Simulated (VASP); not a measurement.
# CsY6 (Pm-3m) in VASP: single point with PBE

Aim: the single point of CsY6 with PBE.

Program: VASP 6.6.1. These are calculated values, not measurements. Logs are shortened: lines on timing, memory, paths and dates and some standing lists are left out, and cuts for length are marked.

## 1. The cell of the first run

It takes space group Pm-3m (No. 221, cubic). The conventional cell has a = 5.826 Å, b = 5.826 Å, c = 5.826 Å, α = 90.00°, β = 90.00°, γ = 90.00°. Cs (site symmetry m-3m) has 24 Y at 4.28 Å as nearest neighbours. Around Y (site symmetry 4mm) lie 5 Y at 2.33 to 2.47 Å.

The cell was built by a generator and needn't be a form met in nature.

## 2. Single point, PBE (species swapped into the CaB6 type (Pm-3m, No. 221))

The input, INCAR:

```
SYSTEM = CsY6
PREC = Accurate
ENCUT = 520
EDIFF = 1E-6
ISMEAR = 0
SIGMA = 0.1
LREAL = .False.
LASPH = .True.
NELM = 100
ALGO = Normal
ISIF = 2
LWAVE = .False.
LCHARG = .False.
GGA = PE
NBANDS = 46
```

The input, KPOINTS:

```
regular mesh
0
Gamma
  4 4 4
  0 0 0
```

The input, POSCAR:

```
CsY6
1.0
    5.8260492900      0.0000000000      0.0000000000
    0.0000000000      5.8260492900      0.0000000000
    0.0000000000      0.0000000000      5.8260492900
Cs Y
1 6
Direct
    0.0000000000      0.0000000000      0.0000000000
    0.5000000000      0.5000000000      0.2000000000
    0.5000000000      0.5000000000      0.8000000000
    0.2000000000      0.5000000000      0.5000000000
    0.8000000000      0.5000000000      0.5000000000
    0.5000000000      0.2000000000      0.5000000000
    0.5000000000      0.8000000000      0.5000000000
```

Potentials or basis: VASP PAW PBE potentials, release 64 (Cs_sv, Y_sv).

Started as:

```sh
$ cat potpaw_PBE.64/Cs_sv/POTCAR potpaw_PBE.64/Y_sv/POTCAR > POTCAR
$ mpirun -np 1 vasp_std > vasp.out
```

OUTCAR:

```text
SYSTEM = CsY6
   PREC = Accurate
   ENCUT = 520
   EDIFF = 1E-6
   ISMEAR = 0
   LREAL = .False.
   LASPH = .True.
   NELM = 100
   ISIF = 2
   GGA = PE

 ion  position               nearest neighbor table
   1  0.000  0.000  0.000-
   2  0.500  0.500  0.200-   3 2.33   4 2.47   5 2.47   6 2.47   7 2.47   3 3.50
   3  0.500  0.500  0.800-   2 2.33   4 2.47   5 2.47   6 2.47   7 2.47   2 3.50
   4  0.200  0.500  0.500-   5 2.33   3 2.47   2 2.47   6 2.47   7 2.47   5 3.50
   5  0.800  0.500  0.500-   4 2.33   3 2.47   2 2.47   6 2.47   7 2.47   4 3.50
   6  0.500  0.200  0.500-   7 2.33   3 2.47   4 2.47   5 2.47   2 2.47   7 3.50
   7  0.500  0.800  0.500-   6 2.33   3 2.47   4 2.47   5 2.47   2 2.47   6 3.50

  LATTYP: Found a simple cubic cell.
 ALAT       =     5.8260492900

  Lattice vectors:

 A1 = (   5.8260492900,   0.0000000000,   0.0000000000)
 A2 = (   0.0000000000,   5.8260492900,   0.0000000000)
 A3 = (   0.0000000000,   0.0000000000,   5.8260492900)

Analysis of symmetry for initial positions (statically):
=====================================================================
 Subroutine PRICEL returns:
 Original cell was already a primitive cell.

 Routine SETGRP: Setting up the symmetry group for a
 simple cubic supercell.

 Subroutine GETGRP returns: Found 48 space group operations
 (whereof 48 operations were pure point group operations)
 out of a pool of 48 trial point group operations.

The static configuration has the point symmetry O_h .

Analysis of symmetry for dynamics (positions and initial velocities):
=====================================================================
 Subroutine PRICEL returns:
 Original cell was already a primitive cell.

 Routine SETGRP: Setting up the symmetry group for a
 simple cubic supercell.

 Subroutine GETGRP returns: Found 48 space group operations
 (whereof 48 operations were pure point group operations)
 out of a pool of 48 trial point group operations.

The dynamic configuration has the point symmetry O_h .

 Subroutine INISYM returns: Found 48 space group operations
 (whereof 48 operations are pure point group operations),
 and found     1 'primitive' translations

----------------------------------------------------------------------------------------

                                     Primitive cell

  volume of cell :     197.7527

  direct lattice vectors                    reciprocal lattice vectors
     5.826049290  0.000000000  0.000000000     0.171642901  0.000000000  0.000000000
     0.000000000  5.826049290  0.000000000     0.000000000  0.171642901  0.000000000
     0.000000000  0.000000000  5.826049290     0.000000000  0.000000000  0.171642901

  length of vectors
     5.826049290  5.826049290  5.826049290     0.171642901  0.171642901  0.171642901

  position of ions in fractional coordinates (direct lattice)
     0.000000000  0.000000000  0.000000000
     0.500000000  0.500000000  0.200000000
     0.500000000  0.500000000  0.800000000
     0.200000000  0.500000000  0.500000000
     0.800000000  0.500000000  0.500000000
     0.500000000  0.200000000  0.500000000
     0.500000000  0.800000000  0.500000000

  ion indices of the primitive-cell ions
   primitive index   ion index
                 1           1
                 2           2
                 3           3
                 4           4
                 5           5
                 6           6
                 7           7

----------------------------------------------------------------------------------------

 KPOINTS: regular mesh

Automatic generation of k-mesh.
 Grid dimensions read from file:
 generate k-points for:    4    4    4

 Generating k-lattice:

  Cartesian coordinates                     Fractional coordinates (reciprocal lattice)
     0.042910725  0.000000000  0.000000000     0.250000000  0.000000000  0.000000000
     0.000000000  0.042910725  0.000000000     0.000000000  0.250000000  0.000000000
     0.000000000  0.000000000  0.042910725     0.000000000  0.000000000  0.250000000

  Length of vectors
     0.042910725  0.042910725  0.042910725

  Shift w.r.t. Gamma in fractional coordinates (k-lattice)
     0.000000000  0.000000000  0.000000000

 Subroutine IBZKPT returns following result:
 ===========================================

 Found     10 irreducible k-points:

 Following reciprocal coordinates:
            Coordinates               Weight
  0.000000  0.000000  0.000000      1.000000
  0.250000  0.000000  0.000000      6.000000
  0.500000  0.000000  0.000000      3.000000
  0.250000  0.250000  0.000000     12.000000
  0.500000  0.250000  0.000000     12.000000
  0.500000  0.500000  0.000000      3.000000
  0.250000  0.250000  0.250000      8.000000
  0.500000  0.250000  0.250000     12.000000
  0.500000  0.500000  0.250000      6.000000
  0.500000  0.500000  0.500000      1.000000
   k-points           NKPTS =     10   k-points in BZ     NKDIM =     10   number of bands    NBANDS=     46
   number of dos      NEDOS =    301   number of ions     NIONS =      7
   total plane-waves  NPLWV = 110592
   dimension x,y,z NGX =    48 NGY =   48 NGZ =   48
   dimension x,y,z NGXF=    96 NGYF=   96 NGZF=   96
   ions per type =               1   6
   NGX,Y,Z   is equivalent  to a cutoff of  13.70, 13.70, 13.70 a.u.
   NGXF,Y,Z  is equivalent  to a cutoff of  27.39, 27.39, 27.39 a.u.
 SYSTEM =  CsY6
   PREC   = accura    normal or accurate (medium, high low for compatibility)
   ISTART =      0    job   : 0-new  1-cont  2-samecut
   ICHARG =      2    charge: 1-file 2-atom 10-const
   ISPIN  =      1    spin polarized calculation?
   LNONCOLLINEAR =      F non collinear calculations
   LSORBIT =      F    spin-orbit coupling
   LASPH  =      T    aspherical Exc in radial PAW
   ENCUT  =  520.0 eV  38.22 Ry    6.18 a.u.  10.83 10.83 10.83*2*pi/ulx,y,z
   NELM   =    100;   NELMIN=  2; NELMDL= -5     # of ELM steps
   EDIFF  = 0.1E-05   stopping-criterion for ELM
   LREAL  =      F    real-space projection
   EDIFFG = 0.1E-04   stopping-criterion for IOM
   NSW    =      0    number of steps for IOM
   IBRION =     -1    ionic relax: 0-MD 1-quasi-New 2-CG
   NFREE  =      0    steps in history (QN), initial steepest desc. (CG)
   ISIF   =      2    stress and relaxation
   ISYM   =      2    0-nonsym 1-usesym 2-fastsym
   POTIM  = 0.5000    time-step for ionic-motion
   TEBEG  =    0.0;   TEEND  =   0.0 temperature during run
   PSTRESS=    0.0 pullay stress
   NELECT =      75.0000    total number of electrons
   NUPDOWN=      -1.0000    fix difference up-down
   EMIN   =  10.00;   EMAX   =-10.00  energy-range for DOS
   EFERMI =   0.00;   METHOD = LEGACY
   ISMEAR =     0;   SIGMA  =   0.10  broadening in eV -4-tet -1-fermi 0-gaus
   EFERMI_NEDOS =   21; number of points for ismear=-14 and -15
   IALGO  =     38    algorithm
   IMIX   =      4    mixing-type and parameters
     AMIX     =   0.40;   BMIX     =  1.00
     AMIX_MAG =   1.60;   BMIX_MAG =  1.00
  volume/ion in A,a.u.               =      28.25       190.64
  Fermi-wavevector in a.u.,A,eV,Ry     =   1.185007  2.239339 19.105883  1.404243
  Thomas-Fermi vector in A             =   2.321210
   LORBIT       =      0    0 simple, 1 ext, 2 COOP (PROOUT), +10 PAW based schemes
   GGA     = PE    functional components
   LHFCALC =     F    Hartree Fock is set to
   AEXX    =    0.0000 exact exchange contribution
   IVDW    =     0    specifies the selected vdW correction
   LEPSILON=     F    determine dielectric tensor
   LRPA    =     F    only Hartree local field effects (RPA)
 non-spin polarized calculation
 Gauss-broadening in eV      SIGMA  =   0.10
  energy-cutoff  :      520.00
  volume of cell :      197.75
 maximum number of plane-waves:      5400
 NGX is ok and might be reduce to    48
   NGX = 21   NGY = 21   NGZ = 21

 number of electron      75.0000002 magnetization

 Free energy of the ion-electron system (eV)
  ---------------------------------------------------
  ext. energy  EPLUGINS =         0.00000000
  ---------------------------------------------------
  free energy    TOTEN  =       -14.27798467 eV

  energy without entropy =      -14.23618454  energy(sigma->0) =      -14.25708460

 E-fermi :   3.5925     XC(G=0):  -9.5442

 val. band max:        3.5611250826   @ k =   0.5000   0.2500   0.2500
 cond. band min:       3.6271932132   @ k =   0.5000   0.2500   0.0000
 fundamental gap:      0.0660681306
 Fermi energy:         3.5925359211

 k-point     1 :       0.0000    0.0000    0.0000
  band No.  band energies     occupation
      1     -40.1245      2.00000
      2     -38.5475      2.00000
      3     -38.5475      2.00000
      4     -38.3070      2.00000
      5     -38.3070      2.00000
      6     -38.3070      2.00000
[... 38 lines left out ...]
     45       5.3140      0.00000
     46       6.1761      0.00000

 k-point     2 :       0.2500    0.0000    0.0000
  band No.  band energies     occupation
      1     -40.0583      2.00000
      2     -38.8622      2.00000
      3     -38.5475      2.00000
      4     -38.3069      2.00000
      5     -38.3069      2.00000
      6     -38.0542      2.00000
[... 38 lines left out ...]
     45       5.2134      0.00000
     46       5.2558      0.00000

 k-point     3 :       0.5000    0.0000    0.0000
  band No.  band energies     occupation
      1     -39.9750      2.00000
      2     -39.0732      2.00000
      3     -38.5475      2.00000
      4     -38.3069      2.00000
      5     -38.3069      2.00000
      6     -37.9222      2.00000
[... 332 lines left out ...]
     45       5.0413      0.00000
     46       5.0413      0.00000

 k-point    10 :       0.5000    0.5000    0.5000
  band No.  band energies     occupation
      1     -39.5096      2.00000
      2     -39.0730      2.00000
      3     -39.0730      2.00000
      4     -39.0730      2.00000
      5     -37.6892      2.00000
      6     -37.6892      2.00000
[... 38 lines left out ...]
     45       5.0226      0.00000
     46       5.0226      0.00000

------------------------ aborting loop because EDIFF is reached ----------------------------------------

  FORCE on cell =-STRESS in cart. coord.  units (eV):
  Direction    XX          YY          ZZ          XY          YZ          ZX
  --------------------------------------------------------------------------------------
  -------------------------------------------------------------------------------------
  Total       43.2394303     43.2394303     43.2394303      0.0000000      0.0000000     -0.0000000
  in kB      350.3225407    350.3225407    350.3225407      0.0000000      0.0000000     -0.0000000
  external PRESSURE =     350.3225407 kB  Pullay stress =       0.0000000 kB

 VOLUME and BASIS-vectors are now :
 -----------------------------------------------------------------------------
  energy-cutoff  :      520.00
  volume of cell :      197.75
      direct lattice vectors                 reciprocal lattice vectors
     5.826049290  0.000000000  0.000000000     0.171642901  0.000000000  0.000000000
     0.000000000  5.826049290  0.000000000     0.000000000  0.171642901  0.000000000
     0.000000000  0.000000000  5.826049290     0.000000000  0.000000000  0.171642901

 POSITION                                       TOTAL-FORCE (eV/Angst)
 -----------------------------------------------------------------------------------
      0.00000      0.00000      0.00000         0.000000      0.000000      0.000000
      2.91302      2.91302      1.16521         0.000000      0.000000     -4.795142
      2.91302      2.91302      4.66084        -0.000000     -0.000000      4.795142
      1.16521      2.91302      2.91302        -4.795142      0.000000     -0.000000
      4.66084      2.91302      2.91302         4.795142     -0.000000      0.000000
      2.91302      1.16521      2.91302         0.000000     -4.795142     -0.000000
      2.91302      4.66084      2.91302         0.000000      4.795142      0.000000
 -----------------------------------------------------------------------------------
    total drift:                                0.000000     -0.000000     -0.000000

  FREE ENERGIE OF THE ION-ELECTRON SYSTEM (eV)
  ---------------------------------------------------
  free  energy   TOTEN  =       -14.2779846714 eV

  energy  without entropy=      -14.2361845358  energy(sigma->0) =      -14.25708460
```

It took 2 min on 1 thread of Intel Xeon Platinum 8488C (Sapphire Rapids), shared host; peak memory 0.35 GiB.

Results:

- Free energy: -14.2780 eV
- Pressure: 35.0 GPa
- Largest force: 4.795 eV/Å
- Band gap on the k mesh: none (metal or under the smearing width)

Forces in eV/Å, atoms in the order of the input:
```
Cs   0.000  0.000  0.000
Y    0.000  0.000 -4.795
Y    0.000  0.000  4.795
Y   -4.795  0.000  0.000
Y    4.795  0.000  0.000
Y    0.000 -4.795  0.000
Y    0.000  4.795  0.000
```

Levels at points of the mesh, in eV from the Fermi level:
```
           k point  band 35  band 36  band 37  band 38  band 39  band 40  band 41  band 42
(0.00, 0.00, 0.00)    -0.57    -0.57    -0.20    -0.20    -0.20     0.71     0.71     0.71
(0.50, 0.00, 0.00)    -0.96    -0.31    -0.31    -0.18    -0.18     0.06     0.58     0.67
(0.50, 0.50, 0.00)    -0.99    -0.47    -0.39    -0.25    -0.25    -0.11     0.99     1.15
(0.50, 0.50, 0.50)    -0.54    -0.54     0.69     0.69     0.69     0.88     0.88     1.20
```

Caveat: the pressure on the cell as given is tens of GPa; forces of over 1 eV/Å show positions far from the minimum, so gaps and moduli don't describe the material at rest. Spin-orbit coupling is left out, which matters for the levels of Cs.
